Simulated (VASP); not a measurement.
Calculation: PBE GGA, VASP's PBE PAW potentials (set 64) (plane waves; VASP).

The input files of a VASP run:

**KPOINTS**
```
Automatic mesh
0
Gamma
6 6 6
0 0 0
```

**INCAR**
```
ALGO  =  Normal
EDIFF  =  1E-6
ENCUT  =  400
GGA  =  PE
ISIF  =  2
ISMEAR  =  0
LASPH  =  .TRUE.
LCHARG  =  .FALSE.
LMAXMIX  =  4
LREAL  =  .FALSE.
LWAVE  =  .FALSE.
NELM  =  100
PREC  =  Accurate
SIGMA  =  0.05
SYSTEM  =  InAs
```

**POSCAR**
```
InAs
1
    0.0000000000     3.0300000000     3.0300000000
    3.0300000000     0.0000000000     3.0300000000
    3.0300000000     3.0300000000     0.0000000000
In As
1 1
Direct
  0.0000000000   0.0000000000   0.0000000000
  0.2500000000   0.2500000000   0.2500000000
```

POTCAR, in this order: In_d As (PBE.64 set). Program: vasp_std.

Output

File OSZICAR:
```
       N       E                     dE             d eps       ncg     rms          rms(c)
DAV:   1     0.106515312292E+03    0.10652E+03   -0.73229E+03   421   0.122E+03
DAV:   2    -0.408828117595E+00   -0.10692E+03   -0.10363E+03   426   0.302E+02
DAV:   3    -0.775283512461E+01   -0.73440E+01   -0.73064E+01   571   0.868E+01
DAV:   4    -0.793251007586E+01   -0.17967E+00   -0.17962E+00   453   0.156E+01
DAV:   5    -0.794049987329E+01   -0.79898E-02   -0.79895E-02   626   0.279E+00    0.451E+00
DAV:   6    -0.768472077347E+01    0.25578E+00   -0.46723E-01   614   0.127E+01    0.254E+00
DAV:   7    -0.766072443412E+01    0.23996E-01   -0.14551E-01   590   0.366E+00    0.728E-01
DAV:   8    -0.766169342765E+01   -0.96899E-03   -0.13605E-02   496   0.168E+00    0.213E-01
DAV:   9    -0.766236371649E+01   -0.67029E-03   -0.12468E-03   519   0.410E-01    0.126E-01
DAV:  10    -0.766249770843E+01   -0.13399E-03   -0.19423E-04   538   0.206E-01    0.796E-02
DAV:  11    -0.766253868688E+01   -0.40978E-04   -0.15627E-04   441   0.151E-01    0.683E-02
DAV:  12    -0.766254202433E+01   -0.33374E-05   -0.13195E-05   461   0.311E-02    0.134E-02
DAV:  13    -0.766254228700E+01   -0.26267E-06   -0.24809E-06   471   0.115E-02
   1 F= -.76625423E+01 E0= -.76623637E+01  d E =-.357089E-03
```

File OUTCAR:
```
------------------------ aborting loop because EDIFF is reached ----------------------------------------
  FORCE on cell =-STRESS in cart. coord.  units (eV):
  Direction    XX          YY          ZZ          XY          YZ          ZX
  --------------------------------------------------------------------------------------
  Total        1.2537182      1.2537182      1.2537182      0.0000000      0.0000000     -0.0000000
  in kB       36.1037760     36.1037760     36.1037760      0.0000000      0.0000000     -0.0000000
  external PRESSURE =      36.1037760 kB  Pullay stress =       0.0000000 kB
  volume of cell :       55.64
      direct lattice vectors                 reciprocal lattice vectors
     0.000000000  3.030000000  3.030000000    -0.165016502  0.165016502  0.165016502
     3.030000000  0.000000000  3.030000000     0.165016502 -0.165016502  0.165016502
     3.030000000  3.030000000  0.000000000     0.165016502  0.165016502 -0.165016502
  FREE ENERGIE OF THE ION-ELECTRON SYSTEM (eV)
  ---------------------------------------------------
  free  energy   TOTEN  =        -7.6625422870 eV

  energy  without entropy=       -7.6621851983  energy(sigma->0) =       -7.66236374
```
(Selected blocks of OUTCAR.)

File OUTCAR:
```
 val. band max:        4.4496433232   @ k =   0.0000   0.0000   0.0000

 cond. band min:       5.3894098427   @ k =   0.5000   0.0000   0.0000


 Fermi energy:         4.4648715573

 k-point     1 :       0.0000    0.0000    0.0000
  band No.  band energies     occupation
      1      -9.9354      2.00000
      2      -9.9354      2.00000
      3      -9.9354      2.00000
      4      -9.8125      2.00000
      5      -9.8125      2.00000
      6      -7.3701      2.00000
      7       4.2189      2.00000
      8       4.4496      1.33334
      9       4.4496      1.33334
     10       4.4496      1.33333
     11       8.3494      0.00000
     12       8.3494      0.00000
     13       8.3494      0.00000

 k-point     2 :       0.1667    0.0000    0.0000
  band No.  band energies     occupation
      1      -9.9680      2.00000
      2      -9.9259      2.00000
      3      -9.9258      2.00000
      4      -9.8125      2.00000
      5      -9.8125      2.00000
      6      -7.0912      2.00000
      7       1.9457      2.00000
      8       4.1392      2.00000
      9       4.1392      2.00000
     10       5.6759      0.00000
     11       8.7508      0.00000
     12       8.7901      0.00000
     13       8.7901      0.00000

 k-point     3 :       0.3333    0.0000    0.0000
  band No.  band energies     occupation
      1     -10.0275      2.00000
      2      -9.9102      2.00000
      3      -9.9102      2.00000
      4      -9.8088      2.00000
      5      -9.8088      2.00000
      6      -6.3976      2.00000
      7      -0.2657      2.00000
      8       3.6645      2.00000
      9       3.6645      2.00000
     10       5.5428      0.00000
     11       9.1551      0.00000
     12       9.1551      0.00000
     13      10.5748      0.00000

 k-point     4 :       0.5000    0.0000    0.0000
  band No.  band energies     occupation
      1     -10.0549      2.00000
      2      -9.9046      2.00000
      3      -9.9046      2.00000
...
```

Unless said otherwise, spin-orbit coupling is left out, though it shifts the bands of the heavy elements here.

The compound is InAs in the zinc blende structure. The cell was not relaxed at this level. PBE inverts the bands at Γ here: the s-like level (band 7) falls below the threefold p-like level (bands 8 to 10), which is left partly filled. The run thus gives no gap, and the printed "val. band max" and "cond. band min" don't enclose one. Real InAs is a semiconductor with a small direct gap at Γ.
